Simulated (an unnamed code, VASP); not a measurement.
# SnSe2: VASP beside the unnamed code, part 2 of 2

Wanted: the spread between two codes on one cell, functional and k mesh. The cell is taken from a series of runs on this material, whose earlier steps may have relaxed, scaled, displaced or heated it; both programs get it as it stands.

VASP 6.6.1 and the unnamed code.

So far: Set-up; VASP: zone-centre phonons, PBE, pair 1.

## 3. The unnamed code: zone-centre phonons, PBE, pair 1

Level of this step: the unnamed code beside VASP: Kohn-Sham DFT, plane waves, PBE (unnamed code).

The unnamed code runs on its PAW soft_1 files.

The same cell, functional and mesh now go to the unnamed code, which takes its cutoff from its data sets.

File input.yaml:

```yaml
crystal:
  lattice:
    - [3.9070112577, 0.0, 0.0]
    - [-1.9535056288, 3.350070299, 0.0]
    - [0.0, 0.0, 29.9272]
  atoms:
    - { symbol: Sn, position: [0.0, 0.0, 0.3341441899] }
    - { symbol: Se, position: [0.3334724802, 0.6669449604, 0.3872322483] }
    - { symbol: Se, position: [0.6665275198, 0.3330550396, 0.2810561315] }
  periodic: [true, true, false]
kpoints:
  mp_grid: { grid: [9, 9, 1] }
hamiltonian:
  xc: pbe
  pseudopotentials: { kind: paw, paw: { folder: soft_1 } }
scf:
  occupations: { method: fixed }
output:
  eigenvalues: true
phonons:
  method: dfpt
```

Launch:

```
$ dft run input.yaml --threads 4 --pin off --max-ram 16384MiB --backend cpu --events-out ev --progress --plain --runs-dir out
```

Numbers of over 12 decimals in the logs are rounded to 6 here.

What it wrote:

```text
Warning: crystal.symmetry: narrowed to the stabiliser of the run's FFT grids — unitary ops 4 → 2. A phonons.method: dfpt run fills in the rows of the dynamical matrix that it does not solve by its symmetry operations, which is exact only for operations that map its FFT grids onto themselves: filled in by any other, the frequencies could depend on the order in which like atoms are typed, or, by more than the grids' own error, on where the crystal sits among the grids' points. Excluded: 2 operations. The run can therefore solve more perturbations, solve them on more k-points, or both, and cost more. [rest of the remark cut]
Engine: dft, aarch64-unknown-linux-gnu
Pseudopotentials: kind: paw
Pseudopotential: Sn, paw, valence charge 14, recommended cutoff 420 eV (normal), soft_1/Sn.paw
Pseudopotential: Se, paw, valence charge 16, recommended cutoff 420 eV (normal), soft_1/Se.paw
Functional definition: PBE
  parameter kappa = 0.804
  parameter beta = 0.066725
  exchange = pbe_x(kappa = kappa, mu = beta*pi^2/3)
  correlation = pbe_c(beta = beta)
Crystal: 3 atoms, lattice volume = 391.710 Å³
Basis set: ecut = 420 eV, 7757 PW (Γ), exchange–correlation on 54×54×432 points (8 copies of the dense FFT grid, shifted against one another)
Bands: 28, of which v1, the nominal top of the filled ones, is band 23 counted from 1 (22 counted from 0)
Symmetry: 4 space group operations
k-points: 25 of 81 (irreducible under 2 space group operations, time reversal used)
Non-local potential: Sn, projectors of the file, l = 0: 2, l = 1: 2, l = 2: 2, l = 3: 1
Non-local potential: Se, projectors of the file, l = 0: 2, l = 1: 2, l = 2: 3, l = 3: 1
PAW form: soft (Blöchl's): semilocal exchange-correlation on the pseudo side does not see the compensation charge
PAW one-centre angular grid: Sn, 590 points (default); XC on 64 Gauss nodes
PAW one-centre angular grid: Se, 590 points (default); XC on 64 Gauss nodes
Initial density: superposition of atomic densities (neutral atoms: chi_scale 0, normalization atom)
Initial wavefunctions: pseudopotential atomic-orbital guess
Functional: x = pbe(κ = 0.804, μ = 0.219515), c = pbe(β = 0.066725)
iter 1 solved again at ethr=2.32e-3 eV; its pass at ethr=3.10e-3 eV (dr2=1.07e0 eV) is discarded
SCF iter   1: F=—  HF=-16963.767981 eV  |F-HF|=—  |Δ(HF+E_count)|=         —  Δρ=1.33e-2  dr2=1.07e0  ethr=2.32e-3  ⟨swp⟩=1.4  Hψ=3822  notcnv=0  defer=63
preconditioner: auto → Resta (q_TF=auto, 1.909 Å⁻¹)  ε∞=1.4  [insulator: Δε(μ)=1.120 eV  Ē_g=15.650 eV  n_scr=44 (ndim 8)  ℏωp=9.6 eV  f_vac=0.767  ε∞_Penn≈1.4  vacuum switching on, ρ_ref=1.8e-2 e/Å³]
SCF iter   2: F=—  HF=-16963.503920 eV  |F-HF|=—  |Δ(HF+E_count)|=   2.64e-1  Δρ=5.85e-3  dr2=1.64e-1  ethr=2.32e-3  ⟨swp⟩=4.3  Hψ=1226  notcnv=0  defer=74
SCF iter   3: F=—  HF=-16963.482710 eV  |F-HF|=—  |Δ(HF+E_count)|=   2.12e-2  Δρ=3.10e-3  dr2=3.74e-2  ethr=3.56e-4  ⟨swp⟩=3.7  Hψ=1320  notcnv=0  defer=74
SCF iter   4: F=—  HF=-16963.479931 eV  |F-HF|=—  |Δ(HF+E_count)|=   2.78e-3  Δρ=8.70e-4  dr2=2.43e-3  ethr=8.13e-5  ⟨swp⟩=3.4  Hψ=1068  notcnv=0  defer=75
SCF iter   5: F=—  HF=-16963.480213 eV  |F-HF|=—  |Δ(HF+E_count)|=   2.82e-4  Δρ=1.49e-4  dr2=6.05e-5  ethr=5.28e-6  ⟨swp⟩=3.1  Hψ=1152  notcnv=0  defer=75
SCF iter   6: F=—  HF=-16963.480243 eV  |F-HF|=—  |Δ(HF+E_count)|=   2.98e-5  Δρ=4.06e-5  dr2=5.24e-6  ethr=1.31e-7  ⟨swp⟩=3.4  Hψ=1402  notcnv=0  defer=75
SCF iter   7: F=—  HF=-16963.480247 eV  |F-HF|=—  |Δ(HF+E_count)|=   4.41e-6  Δρ=1.14e-5  dr2=3.05e-7  ethr=1.14e-8  ⟨swp⟩=2.8  Hψ=1129  notcnv=0  defer=75
SCF iter   8: F=—  HF=-16963.480288 eV  |F-HF|=—  |Δ(HF+E_count)|=   4.07e-5  Δρ=1.46e-6  dr2=7.90e-9  ethr=6.64e-10  ⟨swp⟩=3.8  Hψ=1635  notcnv=0  defer=74
SCF iter   9: F=—  HF=-16963.480288 eV  |F-HF|=—  |Δ(HF+E_count)|=   4.68e-9  Δρ=2.76e-7  dr2=5.86e-10  ethr=1.72e-11  ⟨swp⟩=2.9  Hψ=1366  notcnv=0  defer=74
SCF iter  10: F=-16963.480288 eV  HF=-16963.480288 eV  |F-HF|=3.27e-11  |Δ(HF+E_count)|=  4.22e-10  Δρ=5.19e-8  dr2=1.04e-11  ethr=1.00e-12  ⟨swp⟩=28.2  Hψ=6984  notcnv=0
SCF 1 converged in 10 iterations: F = -16963.480288 eV  dr2 = 1.04e-11
  greatest PAW one-centre occupation: 1.000 electrons in one spin orbital (limit 2), on the Se atom at site 2 (counted from 0), in its partial waves of l = 2
DFPT response loops at Γ: preconditioner auto → none (the input reference at scf.mixing.eps_inf says where Resta's filter doesn't serve); β = 0.50; Broyden in place of MSR1
SCF converged after 10 iterations
Free energy (F): -16963.480288 eV
Harris-Foulkes:  -16963.480288 eV  (|F-HF|=3.27e-11)
Internal energy: -16963.480288 eV  (E = F + TS)
E sigma→0 (E₀):  -16963.480288 eV
Fermi energy:    -6.083147 eV
--- Per-component energies (eV) ---
  E_band       = -1500.166720
  E_kinetic    = 388.037322
  E_local      = -92184.221537  (includes V_loc(G=0)·N_el)
  E_nonlocal   = -563.648826
  E_hartree    = 45910.974167
  E_xc         = -294.497873
  E_vxc        = -259.020218  (∫ρ·V_xc dr)
  E_paw        = -8631.811794  (= ΣΔE_a)
  E_vpaw       = -703.261394  (= ΣTr[D̂ρ^β])
  E_aug_tail   = -0.000463  (compensation charges beyond the density's cutoff)
  E_ewald      = 38411.688716
  E_smearing   = -0.000000  (= −TS)
  E_closure    = -0.000000  (closes the sum)
  Σ components = -16963.480288   (vs F -16963.480288, Δ=0.00e0)
--- Band table (eV; the first three rows and the last of 25) ---
  k-point 0: bands = [... 19 lower, -6.5800, -6.5379, -6.2045, -6.1598, -4.6217, -3.0736, -1.5834 (-1.5834°), -1.4938, ... 1 higher]
  k-point 1: bands = [... 19 lower, -6.9993, -6.9451, -6.7284, -6.1167, -4.0836, -2.4986, -1.5948 (-1.5948°), -1.3133, ... 1 higher]
  k-point 2: bands = [... 19 lower, -7.6556, -7.5166, -6.8394, -6.1718, -4.1554, -2.1606, -0.7879 (-0.7879°), -0.7203, ... 1 higher]
  k-point 24: bands = [... 19 lower, -9.0749, -8.0874, -7.1817, -6.4473, -4.0914, -1.3028, -0.5615, -0.1629, ... 1 higher]
  ° read free of the cell's end (the report's vacuum.weakly_bound_levels)
--- Phonons (Γ-DFPT): 9 representative perturbations + reference, on 25 of 81 k-points (Σ response iterations 30) ---
  ASR residual: 6.589e-5 → 0.000e0 eV/Å²; symmetrization residual: 4.333e-5 eV/Å²
  The last average, over the group as it would stand without the narrowing to the FFT grids, took up to 1.153e-5 eV/Å² of the zone centre's force constants
  ASR residual per site (eV/Å²): 6.59e-5 2.57e-5 3.40e-5
  Γ frequencies (cm⁻¹): 0.00 0.00 0.00 103.62 104.42 134.05 138.07 174.96 245.63
  non-analytic LO–TO correction: not included (Born effective charges unavailable; polar crystals: no LO–TO splitting at Γ)
```

The job ended after 61 s (4 threads of Arm Neoverse V2, shared host; peak memory 1.4 GiB).

## 4. Differences

Known differences besides the potentials themselves: fixed occupations in the unnamed code, narrow Gaussian smearing in VASP; the unnamed code cuts the interaction across the vacuum, VASP repeats the sheet without a dipole correction; the data sets hold 46 valence electrons in the unnamed code (on its PAW soft_1 files) and 26 in VASP; the cutoff is 420 eV in the unnamed code and 500 eV in VASP. Total energies have different zeros and are not compared.

Both answers:

| quantity | unnamed code | VASP | difference |
| --- | --- | --- | --- |
| optical mode 1 (cm⁻¹) | 103.6 | 103.6 | -0.02 % |
| optical mode 2 (cm⁻¹) | 104.4 | 104.5 | -0.12 % |
| optical mode 3 (cm⁻¹) | 134.1 | 134.6 | -0.42 % |
| optical mode 4 (cm⁻¹) | 138.1 | 138.8 | -0.51 % |
| optical mode 5 (cm⁻¹) | 175.0 | 175.3 | -0.20 % |
| optical mode 6 (cm⁻¹) | 245.6 | 246.1 | -0.21 % |

Modes are paired by rising frequency, not by their patterns, so a pair may set unlike modes beside each other; they are those without the splitting of longitudinal modes. Where the cell holds vacuum, a pressure given here is an average over it and none of the material.

## 5. VASP: zone-centre phonons, PBE, pair 2

Second derivatives magnify differences that forces hide, and they need a tight electronic threshold.

File INCAR:

```
SYSTEM = SnSe2
PREC = Accurate
ENCUT = 500
EDIFF = 1E-08
NELM = 120
ISMEAR = 0
SIGMA = 0.01
LREAL = .FALSE.
ALGO = Normal
GGA = PE
NBANDS = 19
LORBIT = 11
LWAVE = .FALSE.
LCHARG = .FALSE.
ISIF = 2
IBRION = 8
LASPH = .TRUE.
GGA_COMPAT = .FALSE.
EFERMI = MIDGAP
NELMDL = -8
KPAR = 2
```

File POSCAR:

```
SnSe2
1.0
    3.9070112577      0.0000000000      0.0000000000
   -1.9535056288      3.3835710020      0.0000000000
    0.0000000000      0.0000000000     29.9272000000
Sn Se
1 2
Direct
    0.0000000000      0.0000000000      0.3341441899
    0.3333333333      0.6666666667      0.3870239636
    0.6666666667      0.3333333333      0.2812644162
```

File KPOINTS:

```
Automatic mesh
0
Gamma
9 9 1
0 0 0
```

Potentials, in the order of the species: Sn_d and Se (PBE family, release 64).

Launch:

```
$ mpirun -np 2 vasp_std
```

What it wrote:

```text
[... set-up lines as in an earlier step ...]
 entering main loop
       N       E                     dE             d eps       ncg     rms          rms(c)
DAV:   1     0.173104420351E+03    0.17310E+03   -0.98991E+03   552   0.966E+02
DAV:   2     0.915898073847E+01   -0.16395E+03   -0.16012E+03   618   0.213E+02
DAV:   3    -0.116043806916E+02   -0.20763E+02   -0.20702E+02   572   0.860E+01
DAV:   4    -0.121309719836E+02   -0.52659E+00   -0.52599E+00   618   0.173E+01
[...]
DAV:  26    -0.118578561794E+02   -0.66840E-07    0.14407E-09   484   0.631E-05    0.320E-05
DAV:  27    -0.118578561976E+02   -0.18153E-07    0.18286E-09   439   0.361E-05    0.157E-05
DAV:  28    -0.118578561992E+02   -0.15807E-08    0.19085E-09   395   0.219E-05
   1 F= -.11857856E+02 E0= -.11857856E+02  d E =0.000000E+00
 Linear response reoptimize wavefunctions to high precision
DAV:   1    -0.118578562027E+02   -0.35102E-08    0.18899E-09   440   0.155E-05
DAV:   2    -0.118578562028E+02   -0.80036E-10    0.19126E-09   345   0.623E-06
[...]
RMM:  10    -0.795080932999E-01    0.54509E-07   -0.27726E-08  3472   0.618E-05    0.740E-06
RMM:  11    -0.795081357164E-01   -0.42416E-07   -0.85658E-10  3221   0.282E-05    0.254E-06
RMM:  12    -0.795081388655E-01   -0.31491E-08    0.99133E-09  3515   0.140E-05    0.951E-07
 first order change of Fermi-energy  -0.28893E-04
 force on displaced ion       2 direction 1 :  -2.687  -0.000  -0.000
 Linear response progress:
  Degree of freedom:   4/  4
       N       E                     dE             d eps       ncg     rms          rms(c)
RMM:   1    -0.113931646641E+00   -0.11393E+00    0.66275E-02  1028   0.145E+00
RMM:   2    -0.112312725081E+00    0.16189E-02   -0.22689E-03   817   0.238E-01    0.903E-02
RMM:   3    -0.112103005166E+00    0.20972E-03   -0.27273E-04   887   0.886E-02    0.418E-02
RMM:   4    -0.112050684428E+00    0.52321E-04   -0.56607E-05   896   0.412E-02    0.228E-02
[...]
RMM:  11    -0.112042867480E+00   -0.15674E-05    0.21557E-07   905   0.483E-04    0.629E-05
RMM:  12    -0.112043553716E+00   -0.68624E-06    0.25209E-07   922   0.291E-04    0.346E-05
RMM:  13    -0.112043546803E+00    0.69131E-08    0.50510E-08   923   0.114E-04    0.229E-05
 first order change of Fermi-energy   0.28355E+00
 force on displaced ion       2 direction 3 :   0.000   0.000  -8.076
 Linear response finished
```

OUTCAR, selected parts (step 5):

```text
  Total       -0.5518839     -0.5518839      0.0294480     -0.0000000      0.0000000      0.0000000
  in kB       -2.2349727     -2.2349727      0.1192558     -0.0000000      0.0000000      0.0000000
  external PRESSURE =      -1.4502299 kB  Pullay stress =       0.0000000 kB

 POSITION                                       TOTAL-FORCE (eV/Angst)
 -----------------------------------------------------------------------------------
      0.00000      0.00000     10.00000        -0.000000      0.000000      0.000000
     -0.00000      2.25571     11.58254         0.000000     -0.000000      0.013036
      1.95351      1.12786      8.41746        -0.000000      0.000000     -0.013036
 -----------------------------------------------------------------------------------
    total drift:                                0.000000      0.000000      0.000045

[... 2 further parts left out ...]
```

## 6. The unnamed code: zone-centre phonons, PBE, pair 2

The same cell, functional and mesh now go to the unnamed code, which takes its cutoff from its data sets.

The cell is taken from a series of runs on this material, whose earlier steps may have relaxed, scaled, displaced or heated it; both programs get it as it stands.

input.yaml, the sections that differ from step 3:

```yaml
crystal:
  lattice:
    - [3.9070112577, 0.0, 0.0]
    - [-1.9535056288, 3.383571002, 0.0]
    - [0.0, 0.0, 29.9272]
  atoms:
    - { symbol: Sn, position: [0.0, 0.0, 0.3341441899] }
    - { symbol: Se, position: [0.3333333333, 0.6666666667, 0.3870239636] }
    - { symbol: Se, position: [0.6666666667, 0.3333333333, 0.2812644162] }
  periodic: [true, true, false]
# kpoints, hamiltonian, scf, output, phonons: as in step 3
```

Launch:

```
$ dft run input.yaml --threads 4 --pin off --max-ram 16384MiB --backend cpu --events-out ev --progress --plain --runs-dir out
```

What it wrote:

```text
[...]
Crystal: 3 atoms, lattice volume = 395.627 Å³
Basis set: ecut = 420 eV, 7829 PW (Γ), exchange–correlation on 54×54×432 points (8 copies of the dense FFT grid, shifted against one another)
Bands: 28, of which v1, the nominal top of the filled ones, is band 23 counted from 1 (22 counted from 0)
Symmetry: 12 space group operations
[...]
k-point 24: bands = [... 19 lower, -9.0794, -8.0672, -7.1687, -6.4523, -4.1628, -1.3354, -0.5950, -0.2661, ... 1 higher]
  ° read free of the cell's end (the report's vacuum.weakly_bound_levels)
[...]
ASR residual: 5.105e-5 → 0.000e0 eV/Å²; symmetrization residual: 3.563e-5 eV/Å²
[...]
ASR residual per site (eV/Å²): 5.10e-5 2.18e-5 1.22e-5
  Γ frequencies (cm⁻¹): 0.00 0.00 0.00 103.66 103.66 134.43 134.43 173.22 243.24
[...]
[key lines of the parts left out:]
SCF converged after 10 iterations
Free energy (F): -16963.476819 eV
Fermi energy:    -6.138252 eV
```

Run time: 50 s. Hardware: 4 threads of Arm Neoverse V2, shared host; peak memory 1.4 GiB.

## 7. Differences

What differs besides the data sets and the points named for the pairs above, as far as they apply: the data sets hold 46 valence electrons in the unnamed code (on its PAW soft_1 files) and 26 in VASP. Total energies have different zeros and are not compared.

The two programs side by side:

| quantity | unnamed code | VASP | difference |
| --- | --- | --- | --- |
| optical mode 1 to 2 (cm⁻¹) | 103.7 | 103.5 | +0.15 % |
| optical mode 3 to 4 (cm⁻¹) | 134.4 | 134.8 | -0.28 % |
| optical mode 5 (cm⁻¹) | 173.2 | 173.5 | -0.14 % |
| optical mode 6 (cm⁻¹) | 243.2 | 243.6 | -0.17 % |

Modes are paired by rising frequency, not by their patterns, so a pair may set unlike modes beside each other; they are those without the splitting of longitudinal modes. Where the cell holds vacuum, a pressure given here is an average over it and none of the material.

## 8. Outcome

| Item | Value |
| --- | --- |
| r.m.s. difference of the optical zone-centre modes, each program's sorted by frequency (zone-centre phonons, PBE, pair 1) | 0.45 cm⁻¹ |
| difference in optical mode 4 (zone-centre phonons, PBE, pair 1) | -0.5 % |
| r.m.s. difference of the optical zone-centre modes, each program's sorted by frequency (zone-centre phonons, PBE, pair 2) | 0.30 cm⁻¹ |

**Reading.** The r.m.s. difference of the optical zone-centre modes, each program's sorted by frequency is 0.45 cm⁻¹ (zone-centre phonons, PBE, pair 1). The data sets hold unlike numbers of valence electrons (46 in the unnamed code and 26 in VASP), so part of the differences may come from the potentials. Among the rows given in per cent, the largest difference of the zone-centre phonons, PBE, pair 1 pair is in optical mode 4, -0.5 %. Such differences can come from data sets, numerical settings and the points named under the comparisons, not from the functional's error against experiment.

[Lines on the potential files, build, host, timing and source positions are cut from VASP's logs without a mark.]

[Logs are printed without paths, hosts, clocks, repeated set-up lines and the standing remarks that a program may print on its own settings, such as how far it seeks lower states.]

[Hosts, paths, dates, database ids (printed as entryN), source tags and the programs' standing remarks are cut or masked in the printed files.]

[VASP runs that did not converge can be left out without a line of their own.]
